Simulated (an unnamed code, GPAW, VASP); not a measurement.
**YTi₂Ga₄ (I4/mmm, 7 atoms in the cell) computed with different codes at matched settings**

Self-consistent single point.

```
Y(TiGa2)2
1.0
   -3.39292     3.39292     2.74046
    3.39292    -3.39292     2.74046
    3.39292     3.39292    -2.74046
Y Ti Ga
1 2 4
Direct
  0.00000   0.00000   0.00000
  0.75000   0.25000   0.50000
  0.25000   0.75000   0.50000
  0.30349   0.69651   0.00000
  0.69651   0.30349   0.00000
  0.69651   0.69651   0.39302
  0.30349   0.30349   0.60698
```

Shared settings, as the unnamed code writes them: kpoints.mp_grid.grid = 5 5 5; scf.occupations.method = gaussian; scf.occupations.width = 0.136 eV. Potentials and cutoffs stand in the table.

| code | model | pressure (GPa) | largest force (eV/Å) | cutoff |
|---|---|---|---|---|
| VASP | LDA (PZ), VASP's LDA PAW potentials (set 64) | -8.03 | 0.069 | 300 eV |
| GPAW | LDA (Perdew-Wang 92), GPAW PAW datasets LDA (gpaw-data 1.0.1) | -7.53 | 0.130 | 850 eV |
| unnamed code | LDA (PW92), PAW files made with PBE | -8.04 | 0.071 | default |

On the unnamed code's run: spin polarisation is off.

The spread over the programs that give each value: pressure within 0.51 GPa; largest force within 0.061 eV/Å.

The unnamed code's pressure is given at a fixed set of plane waves, as the other plane-wave codes print theirs. The same LDA comes in different parametrisations, which differ slightly. The valence differs too: GPAW's run keeps gallium's 3d electrons in the frozen core (47 electrons in the cell), while VASP's and the unnamed code's runs treat them as valence (87 electrons), so GPAW's values don't test the same setup.

VASP's run is marked for a possible Pulay error in its stress at this cutoff; no cutoff test was made.

The starting cell comes from a database of computed structures (which also holds hypothetical and non-ambient phases and stackings), without a prior relaxation at this level. Its lattice was rescaled by a random factor within 2.5 % of one.

Left out of this page: CP2K, Elk and SIESTA (not drawn, or without a comparable value).

Keys are those of the unnamed code.
